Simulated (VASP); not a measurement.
ZrBe5S5N (an interface model), 12 atoms in the cell. The cell holds a interface, 12 atoms: a = 3.261 Å, b = 3.322 Å, c = 17.364 Å, α = 90.16°, β = 90.02°, γ = 58.57°. The cell was built by a generator and needn't be a form met in nature.

| Quantity | Value |
| --- | --- |
| Program | VASP 6.6.1 |
| Task | single point |
| Functional | PBE |
| Potentials or basis | VASP PAW PBE potentials, release 64 (Zr_sv, N, Be, S) |
| Cutoff | 520 eV |
| k mesh | 5 × 5 × 1 |
| Occupations | fermi-dirac, width 0.1 eV |
| Spin | no spin polarisation |
| Dipole correction | no |
| Further INCAR settings | ALGO = Normal; EDIFF = 1e-07; NBANDS = 40 |

Potentials or basis: VASP PAW PBE potentials, release 64 (Zr_sv, N, Be, S).

Command:

```sh
$ cat potpaw_PBE.64/Zr_sv/POTCAR potpaw_PBE.64/N/POTCAR potpaw_PBE.64/Be/POTCAR potpaw_PBE.64/S/POTCAR > POTCAR
$ mpirun -np 1 vasp_std > vasp.out
```

Hardware: 1 thread of AMD EPYC 7R43 64-Core Processor (Zen 3), with other jobs on the host.

Q: Estimate the wall time of this run.

A: It took 3.2 min on 1 thread of AMD EPYC 7R43 64-Core Processor (Zen 3), on a shared host, peak memory 0.29 GiB. Counts: scf iterations 16, k points 13.
